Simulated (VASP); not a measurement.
All values below come from PBE GGA, VASP's PBE PAW potentials (set 64) (plane waves; VASP 6.6.1).

A VASP calculation is set up with these files.

File POSCAR:
```
TlCl
1
    3.8948864110     0.0000000000    -0.0000000000
   -0.0000000000     3.8948864110     0.0000000000
   -0.0000000000     0.0000000000     3.8948864110
Tl Cl
1 1
Direct
  0.0000000000   0.0000000000   0.0000000000
  0.5000000000   0.5000000000   0.5000000000
```

File KPOINTS:
```
Automatic mesh
0
Gamma
8 8 8
0 0 0
```

INCAR:
```
# general
SYSTEM   =  TlCl
PREC     =  Accurate
ENCUT    =  520   # plane-wave cut-off (eV)
LREAL    =  .FALSE.
LASPH    =  .TRUE.   # aspherical one-centre terms

# electronic loop
EDIFF    =  1E-7
NELM     =  100   # most electronic steps
ALGO     =  Normal   # blocked Davidson
LMAXMIX  =  4   # l cut-off of mixed one-centre charges

# smearing
ISMEAR   =  -5   # tetrahedra, Bloechl

# functional
GGA      =  PE

# ions
ISIF     =  2

# output
LWAVE    =  .FALSE.
LCHARG   =  .TRUE.
LORBIT   =  11
NEDOS    =  601
```

POTCAR, in this order: Tl_d Cl (PBE.64 set). Program: vasp_std.

What VASP printed:

File OSZICAR:
```
       N       E                     dE             d eps       ncg     rms          rms(c)
DAV:   1     0.996278812874E+02    0.99628E+02   -0.10272E+04  1020   0.126E+03
DAV:   2    -0.221549727637E+01   -0.10184E+03   -0.99442E+02  1208   0.253E+02
DAV:   3    -0.643539052149E+01   -0.42199E+01   -0.42117E+01  1112   0.465E+01
DAV:   4    -0.646439797807E+01   -0.29007E-01   -0.29004E-01  1172   0.473E+00
DAV:   5    -0.646479973851E+01   -0.40176E-03   -0.40176E-03  1190   0.533E-01    0.304E+00
DAV:   6    -0.604769917108E+01    0.41710E+00   -0.82605E-01  1124   0.526E+00    0.199E+00
DAV:   7    -0.601690242447E+01    0.30797E-01   -0.17126E-01  1030   0.211E+00    0.124E+00
DAV:   8    -0.601589285887E+01    0.10096E-02   -0.25308E-02  1052   0.121E+00    0.214E-01
DAV:   9    -0.601536793493E+01    0.52492E-03   -0.27845E-03  1198   0.293E-01    0.111E-01
DAV:  10    -0.601561078022E+01   -0.24285E-03   -0.59769E-04  1028   0.143E-01    0.355E-02
DAV:  11    -0.601560555992E+01    0.52203E-05   -0.25453E-05  1148   0.386E-02    0.110E-02
DAV:  12    -0.601560592777E+01   -0.36784E-06   -0.38294E-06  1108   0.148E-02    0.277E-03
DAV:  13    -0.601560620573E+01   -0.27797E-06   -0.76789E-07  1058   0.488E-03    0.201E-03
DAV:  14    -0.601560607633E+01    0.12940E-06   -0.11841E-07   670   0.223E-03    0.230E-04
DAV:  15    -0.601560608113E+01   -0.47996E-08   -0.11884E-08   544   0.774E-04
   1 F= -.60156061E+01 E0= -.60156061E+01  d E =0.000000E+00
```

### OUTCAR
```
------------------------ aborting loop because EDIFF is reached ----------------------------------------
  FORCE on cell =-STRESS in cart. coord.  units (eV):
  Direction    XX          YY          ZZ          XY          YZ          ZX
  --------------------------------------------------------------------------------------
  Total        0.0045870      0.0045870      0.0045870     -0.0000000     -0.0000000     -0.0000000
  in kB        0.1243806      0.1243806      0.1243806     -0.0000000     -0.0000000     -0.0000000
  external PRESSURE =       0.1243806 kB  Pullay stress =       0.0000000 kB
  volume of cell :       59.09
      direct lattice vectors                 reciprocal lattice vectors
     3.894886411  0.000000000  0.000000000     0.256746897  0.000000000  0.000000000
     0.000000000  3.894886411  0.000000000     0.000000000  0.256746897  0.000000000
     0.000000000  0.000000000  3.894886411     0.000000000  0.000000000  0.256746897
  FREE ENERGIE OF THE ION-ELECTRON SYSTEM (eV)
  ---------------------------------------------------
  free  energy   TOTEN  =        -6.0156060811 eV

  energy  without entropy=       -6.0156060811  energy(sigma->0) =       -6.01560608

 total charge

# of ion       s       p       d       tot
------------------------------------------
    1        1.315   0.110   9.669  11.093
    2        1.602   3.497   0.000   5.099
--------------------------------------------------
tot          2.917   3.606   9.669  16.191
```
(Selected blocks of OUTCAR.)

The compound is TlCl in the CsCl type structure. It was relaxed first.
